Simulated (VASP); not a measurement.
The cell holds one BaTe (rock salt) (100) slab, with vacuum along c, ions free to move until forces fall under 0.03 eV/Å, no reconstruction beyond this cell, dipole correction on. Ionisation potential and electron affinity count from the cell's own band edges, surface states included.

Given:

```xyz
8
Lattice="5.0126 0.0000 0.0000 0.0000 5.0126 0.0000 0.0000 0.0000 29.3682" Properties=species:S:1:pos:R:3 pbc="T T T"
Ba     5.0126     2.5063     9.4496
Ba     2.5063     5.0126    12.8740
Ba     5.0126     2.5063    16.4942
Ba     2.5063     0.0000    19.9187
Te     5.0126     2.5063    12.9095
Te     2.5063     0.0000     9.3436
Te     5.0126     2.5063    20.0246
Te     2.5063     0.0000    16.4587
```

Computed with PBE GGA, VASP's PBE PAW potentials (set 64) (plane waves; VASP 6.6.1). Numerical set-up: 400 eV cut-off, 4×4×1 Γ-centred mesh, Gaussian smearing of 0.050 eV, potentials Ba_sv Te.

Slab and bulk use different k-meshes, so the surface energy is good to a few per cent at best. Unless said otherwise, spin-orbit coupling is left out, though it shifts the bands of the heavy elements here.

Task: Predict its surface energy, ionisation potential, electron affinity, band gap (on the k-mesh).

Result: 
| Item | Result |
|---|---|
| surface energy | 0.25 J/m² |
| ionisation potential | 4.29 eV |
| electron affinity | 2.66 eV |
| band gap (on the k-mesh) | 1.63 eV |

The cell is a thin slab with vacuum, built from BaTe (rock salt): (100) face.
